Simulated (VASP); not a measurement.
Computed with PBE0 hybrid, VASP's PBE PAW potentials (set 64) (plane waves; VASP).

Input for VASP

INCAR:
```
SYSTEM = GeSe
PREC = Accurate
ENCUT = 300
EDIFF = 1E-6
NELM = 100
ALGO = Normal
LREAL = .FALSE.
LASPH = .TRUE.
ISMEAR = 0
SIGMA = 0.01
GGA = PE
AEXX = 0.25
HFRCUT = -1
LHFCALC = .TRUE.
PRECFOCK = Fast
ISYM = 3
LMAXMIX = 4
LWAVE = .FALSE.
LCHARG = .FALSE.
ISIF = 2
```

POSCAR:
```
GeSe
1
   11.3989820000     0.0000000000     0.0000000000
    0.0000000000     3.8352870000     0.0000000000
    0.0000000000     0.0000000000     4.7235970000
Ge Se
4 4
Direct
  0.1291000000   0.2500000000   0.1190000000
  0.8709000000   0.7500000000   0.8810000000
  0.3709000000   0.7500000000   0.6190000000
  0.6291000000   0.2500000000   0.3810000000
  0.8492800000   0.2500000000   0.5154700000
  0.1507200000   0.7500000000   0.4845300000
  0.6507200000   0.7500000000   0.0154700000
  0.3492800000   0.2500000000   0.9845300000
```

### KPOINTS
```
kpoints
0
Gamma
1 3 3
0 0 0
```

POTCAR, in this order: Ge_d Se (PBE.64 set). Program: vasp_std.

At this cut-off the stress carries a Pulay error, which pulls relaxed volumes low.

**Question.** Predict the energy per atom (σ→0), pressure, band gap (on the k-mesh).

**Answer.** 
| Quantity | Result |
|---|---|
| energy per atom (σ→0) | -5.543 eV/atom |
| band gap (on the k-mesh) | 2.30 eV |
| pressure | -2.45 GPa |

### OSZICAR
```
...
DAV:  13    -0.443432965273E+02    0.11240E-03   -0.31592E-04   488   0.645E-02    0.987E-02
DAV:  14    -0.443433049063E+02   -0.83790E-05   -0.10140E-04   440   0.368E-02    0.573E-02
DAV:  15    -0.443433082586E+02   -0.33523E-05   -0.90130E-06   384   0.172E-02    0.333E-02
DAV:  16    -0.443433098094E+02   -0.15508E-05   -0.42991E-06   360   0.112E-02    0.190E-02
DAV:  17    -0.443433117395E+02   -0.19300E-05   -0.24614E-06   368   0.702E-03    0.113E-02
DAV:  18    -0.443433129093E+02   -0.11698E-05   -0.61315E-07   272   0.415E-03    0.716E-03
DAV:  19    -0.443433134772E+02   -0.56796E-06   -0.28643E-07   256   0.321E-03
   1 F= -.44343313E+02 E0= -.44343313E+02  d E =-.322553E-15
```

The structure comes from a computed database's GeSe entry; how it stands against other phases isn't given here. The cell was not relaxed at this level. The k-mesh is coarse (spacing up to 0.55 per Å, 2π included), so the numbers may not be converged in it. The run is one of a series of settings (HFRCUT = -1, HFSCREEN removed against the base run), some of them coarse on purpose.
